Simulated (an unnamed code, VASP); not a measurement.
# One calculation of SrWCl3, two programs

File INCAR:

```
SYSTEM = SrWCl3
PREC = Accurate ; ENCUT = 520
EDIFF = 1E-6 ; ISMEAR = 1
SIGMA = 0.0162 ; LREAL = .FALSE.
LASPH = .TRUE. ; NELM = 100
ALGO = Normal ; ISIF = 2
LWAVE = .FALSE. ; LCHARG = .FALSE.
GGA = PS ; NBANDS = 30
```

File KPOINTS:

```
regular mesh
0
G
  5 5 5
  0 0 0
```

File POSCAR:

```
SrWCl3
1.0
    4.9392273200      0.0000000000      0.0000000000
    0.0000000000      4.9392273200      0.0000000000
    0.0000000000      0.0000000000      4.9392273200
Sr W Cl
1 1 3
Direct
    0.0000000000      0.0000000000      0.0000000000
    0.5000000000      0.5000000000      0.5000000000
    0.5000000000      0.5000000000      0.0000000000
    0.0000000000      0.5000000000      0.5000000000
    0.5000000000      0.0000000000      0.5000000000
```

Input for the unnamed code:

```yaml
crystal:
  lattice:
    - [4.93922732, 0.0, 0.0]
    - [0.0, 4.93922732, 0.0]
    - [0.0, 0.0, 4.93922732]
  atoms:
    - { symbol: Sr, position: [0.0, 0.0, 0.0] }
    - { symbol: W, position: [0.5, 0.5, 0.5] }
    - { symbol: Cl, position: [0.5, 0.5, 0.0] }
    - { symbol: Cl, position: [0.0, 0.5, 0.5] }
    - { symbol: Cl, position: [0.5, 0.0, 0.5] }
  symmetry: { tolerance: 0.0003 }
kpoints:
  mp_grid: { grid: [5, 5, 5], shift: [0, 0, 0] }
  band_path:
    path:
      - [0.0, 0.0, 0.0]
      - [0.0, 0.5, 0.0]
      - [0.5, 0.5, 0.0]
      - [0.0, 0.0, 0.0]
      - [0.5, 0.5, 0.5]
      - [0.0, 0.5, 0.0]
      - [0.5, 0.5, 0.5]
      - [0.5, 0.5, 0.0]
    npoints: 8
magnetization:
  spin_polarized: false
scf:
  occupations: { method: methfessel_paxton, width: 0.0162 }
  lower_state_search: "off"
  max_iter: 200
hamiltonian:
  pseudopotentials: { kind: paw }
  xc: pbesol
basis:
  ecutwfc: 420
  fft_grid_basis: typed
output:
  forces: true
  stress: true
  eigenvalues: true
  bader: true
  populations: true
  elf: true
  write_potential: true
  volumetric_format: npy
  dos:
    e_range: [-12, 8]
    de: 0.05
    projected: { site_lists: { Cl: [Cl], Sr: [Sr], W: [W] } }
checkpoint:
  read: saved_state
```

The cell was built by a generator and needn't be a form met in nature.

Alike in both runs: task single point; functional PBEsol; k mesh 5 × 5 × 5; occupations methfessel-paxton of order 1, width 0.0162 eV; no spin polarisation.

|  | VASP | unnamed code |
| --- | --- | --- |
| version | VASP 6.6.1 | unnamed code |
| potentials or method | VASP PAW PBE potentials, release 64 (Sr_sv, W_sv, Cl) | PAW plane waves |
| plane-wave cutoff (eV) | 520 | 420 |
| valence electrons in the cell | 45 | 45 |

|  | VASP | unnamed code | unnamed code less VASP |
| --- | --- | --- | --- |
| pressure (GPa) | -4.8 | -5.1 | -0.26 |

With one functional, cell and mesh, what is left measures potentials, basis and numerics.

Caveats: the PAW data sets were made with another functional, which shifts forces and pressure a little (VASP); an odd number of electrons without spin polarisation forces a metal; a magnetic or distorted state may lie lower. The runs have no spin-orbit coupling, so splittings on W are missing.
